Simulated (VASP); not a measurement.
Method: PBE GGA, VASP's PBE PAW potentials (set 64) (plane waves; VASP).

The input files of a VASP run:

### INCAR
```
SYSTEM = Sn
PREC = Accurate; ENCUT = 480; LREAL = .FALSE.
LASPH = .TRUE.
EDIFF = 1E-7; NELM = 100; ALGO = Normal
LMAXMIX = 4
ISMEAR = 1; SIGMA = 0.1
GGA = PE
IBRION = 2; NSW = 40; ISIF = 3
EDIFFG = -0.01; PSTRESS = 200
LWAVE = .FALSE.; LCHARG = .FALSE.
```

**POSCAR**
```
Sn
1
    0.0000000000     3.0282416597     3.0282416597
    3.0282416597     0.0000000000     3.0282416597
    3.0282416597     3.0282416597     0.0000000000
Sn
2
Direct
  0.0000000000   0.0000000000   0.0000000000
  0.2500000000   0.2500000000   0.2500000000
```

KPOINTS:
```
Automatic
0
Gamma
  10 10 10
```

POTCAR, in this order: Sn_d (PBE.64 set). Program: vasp_std.

The resulting files:

**OSZICAR**
```
       N       E                     dE             d eps       ncg     rms          rms(c)
DAV:   1     0.205651414307E+03    0.20565E+03   -0.14614E+04  1708   0.233E+03
DAV:   2     0.122005575854E+02   -0.19345E+03   -0.19112E+03  1694   0.442E+02
DAV:   3    -0.635106165859E+01   -0.18552E+02   -0.18405E+02  1896   0.145E+02
DAV:   4    -0.693571453319E+01   -0.58465E+00   -0.58405E+00  1928   0.279E+01
DAV:   5    -0.695785106440E+01   -0.22137E-01   -0.22136E-01  2268   0.506E+00    0.442E+00
DAV:   6    -0.686938967947E+01    0.88461E-01   -0.41798E-02  1988   0.252E+00    0.259E+00
DAV:   7    -0.682630742329E+01    0.43082E-01   -0.79917E-02  2006   0.293E+00    0.195E-01
DAV:   8    -0.682835505506E+01   -0.20476E-02   -0.62443E-03  1820   0.898E-01    0.596E-02
DAV:   9    -0.682860626467E+01   -0.25121E-03   -0.39126E-04  2082   0.165E-01    0.195E-02
DAV:  10    -0.682861049654E+01   -0.42319E-05   -0.26665E-05  2000   0.496E-02    0.764E-03
DAV:  11    -0.682861235618E+01   -0.18596E-05   -0.57748E-06  1856   0.183E-02    0.158E-03
DAV:  12    -0.682861225468E+01    0.10150E-06   -0.22782E-07  1622   0.693E-03    0.540E-04
DAV:  13    -0.682861223610E+01    0.18576E-07   -0.44764E-08  1316   0.187E-03
   1 F= 0.10438454E+00 E0= 0.10435478E+00  d E =0.104385E+00
```

**OUTCAR**
```
------------------------ aborting loop because EDIFF is reached ----------------------------------------
  FORCE on cell =-STRESS in cart. coord.  units (eV):
  Direction    XX          YY          ZZ          XY          YZ          ZX
  --------------------------------------------------------------------------------------
  Total        6.9444525      6.9444525      6.9444525      0.0000000     -0.0000000      0.0000000
  in kB      200.3304682    200.3304682    200.3304682      0.0000000     -0.0000000      0.0000000
  external PRESSURE =       0.3304682 kB  Pullay stress =     200.0000000 kB
  volume of cell :       55.54
      direct lattice vectors                 reciprocal lattice vectors
     0.000000000  3.028241660  3.028241660    -0.165112318  0.165112318  0.165112318
     3.028241660  0.000000000  3.028241660     0.165112318 -0.165112318  0.165112318
     3.028241660  3.028241660  0.000000000     0.165112318  0.165112318 -0.165112318
 POSITION                                       TOTAL-FORCE (eV/Angst)
 -----------------------------------------------------------------------------------
      0.00000      0.00000      0.00000         0.000000      0.000000      0.000000
      1.51412      1.51412      1.51412        -0.000000     -0.000000     -0.000000
 -----------------------------------------------------------------------------------
    total drift:                               -0.000000      0.000000      0.000000
  FREE ENERGIE OF THE ION-ELECTRON SYSTEM (eV)
  ---------------------------------------------------
  free  energy   TOTEN  =        -6.8286122361 eV

  energy  without entropy=       -6.8287015092  energy(sigma->0) =       -6.82864199
  enthalpy is  TOTEN    =         0.1043845401 eV   P V=        6.9329967762

 reached required accuracy - stopping structural energy minimisation
```
(Selected blocks of OUTCAR.)

File OUTCAR:
```
 val. band max:        8.2215845945   @ k =   0.0000   0.0000   0.0000

 cond. band min:       8.4594872009   @ k =   0.4000   0.4000   0.0000


 Fermi energy:         8.3700093813

 k-point     1 :       0.0000    0.0000    0.0000
  band No.  band energies     occupation
      1     -14.1457      2.00000
      2     -14.1457      2.00000
      3     -14.1457      2.00000
      4     -14.0526      2.00000
      5     -14.0526      2.00000
      6     -13.5267      2.00000
      7     -13.5267      2.00000
      8     -13.5267      2.00000
      9     -13.4793      2.00000
     10     -13.4793      2.00000
     11      -4.0674      2.00000
     12       8.2216      2.05670
     13       8.2216      2.05670
     14       8.2216      2.05670
     15       9.0187     -0.00000
     16      10.2644     -0.00000
     17      10.2644     -0.00000
     18      10.2644     -0.00000

 k-point     2 :       0.1000    0.0000    0.0000
  band No.  band energies     occupation
      1     -14.1597      2.00000
      2     -14.1597      2.00000
      3     -14.1421      2.00000
      4     -14.0330      2.00000
      5     -14.0330      2.00000
      6     -13.5454      2.00000
      7     -13.5454      2.00000
      8     -13.5321      2.00000
      9     -13.4636      2.00000
     10     -13.4636      2.00000
     11      -3.9475      2.00000
     12       6.6204      2.00000
     13       7.9441      2.00000
     14       7.9441      2.00000
     15       9.4541     -0.00000
     16      10.6005      0.00000
     17      10.6005      0.00000
     18      11.1098      0.00000

 k-point     3 :       0.2000    0.0000    0.0000
  band No.  band energies     occupation
      1     -14.1816      2.00000
      2     -14.1816      2.00000
      3     -14.1326      2.00000
      4     -13.9977      2.00000
      5     -13.9977      2.00000
      6     -13.5736      2.00000
      7     -13.5736      2.00000
      8     -13.5466      2.00000
      9     -13.4424      2.00000
...
```

Unless said otherwise, spin-orbit coupling is left out, though it shifts the bands of the heavy elements here.

The compound is Sn in the diamond structure, grey tin, stable below 13 °C at ambient pressure. It was relaxed first under an external pressure of 20 GPa, where real tin takes denser, metallic structures; the diamond structure is hypothetical there and is kept by the symmetry of the cell.
